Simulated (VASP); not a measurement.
A hop in Pd (fcc): Ag into a Pd vacancy, in a supercell of 31 atoms. Nudged elastic band with 3 images between relaxed ends, without a climbing image, so the barrier is a lower bound. Calculation: PBE GGA, VASP's PBE PAW potentials (set 64) (plane waves; VASP). Settings: PREC = Normal, LREAL = Auto, ISYM = 0, 400 eV cut-off, 2×2×2 Monkhorst-Pack mesh, first-order Methfessel-Paxton smearing of 0.10 eV, potentials Pd Ag.

First end (POSCAR):

```
AgPd30
1.0
     7.886245    0.000000    0.000000
     0.000000    7.886245    0.000000
     0.000000    0.000000    7.886245
Pd Ag
30 1
Direct
     0.499771    0.999780    0.000736
     0.749303    0.250845    0.999354
     0.749316    0.998679    0.251864
     0.999544    0.998956    0.999511
     0.250007    0.250727    0.999193
     0.499501    0.499230    0.000602
     0.746330    0.747750    0.000710
     0.250141    0.998569    0.251519
     0.750332    0.500603    0.254047
     0.499578    0.999483    0.500266
     0.750343    0.252981    0.501403
     0.746558    0.999904    0.748564
     0.999711    0.500446    0.998964
     0.252885    0.747928    0.000422
     0.999779    0.249987    0.250880
     0.248771    0.500761    0.254120
     0.499605    0.743923    0.255664
     0.999970    0.998206    0.501552
     0.249126    0.253013    0.501640
     0.744711    0.745111    0.500081
     0.253114    0.999778    0.748859
     0.499840    0.254821    0.744778
     0.744721    0.499112    0.745827
     0.999629    0.749616    0.250880
     0.999465    0.500806    0.501458
     0.254608    0.745259    0.500157
     0.999585    0.250339    0.750152
     0.254811    0.499221    0.745552
     0.499969    0.744181    0.745246
     0.999587    0.748278    0.749210
     0.499668    0.256548    0.257306
```

Last end:

```
AgPd30
1.0
     7.886245    0.000000    0.000000
     0.000000    7.886245    0.000000
     0.000000    0.000000    7.886245
Pd Ag
30 1
Direct
     0.500055    1.004850    0.005938
     0.744847    0.249744    1.004695
     0.744803    1.004272    0.251085
     0.999455    1.000843    1.001583
     0.254670    0.249789    1.004400
     0.499575    0.494441    0.005667
     0.746509    0.749488    0.002198
     0.254766    1.004132    0.250602
     0.750475    0.495454    0.248925
     0.499587    1.004882    0.495137
     0.750404    0.248180    0.496594
     0.746415    1.001171    0.749932
     0.999650    0.498854    1.000231
     0.252744    0.749554    0.001913
     0.999995    0.248306    0.249060
     0.248759    0.495901    0.249075
     0.499673    0.748969    0.250654
     0.999893    0.999565    0.499895
     0.249161    0.248141    0.496844
     0.749133    0.750436    0.499028
     0.253095    1.001150    0.750303
     0.499870    0.249496    0.750092
     0.749159    0.498066    0.751416
     0.999471    0.750947    0.249345
     0.999567    0.498958    0.499694
     0.249998    0.750478    0.499184
     0.999533    0.248553    0.751469
     0.250033    0.498325    0.751023
     0.499864    0.749159    0.750036
     0.999438    0.750420    0.751226
     0.499682    0.492320    0.493272
```

Predict the energy profile and the barrier.

| image | path length (Å) | E − E(first end) (eV) |
|---|---|---|
| 0 | 0.00 | 0.000 |
| 1 | 0.74 | 0.345 |
| 2 | 1.47 | 0.750 |
| 3 | 2.21 | 0.347 |
| 4 | 2.94 | 0.000 |
The highest image is number 2 (counting the first end as 0), 1.47 Å along the path. The barrier is 0.75 eV forward and 0.75 eV back; the ends differ by 0.00 eV.

The cell is a supercell with a defect, built from Pd (fcc): Ag into a Pd vacancy. The run is not spin-polarised, so no state with unpaired spins was tried.
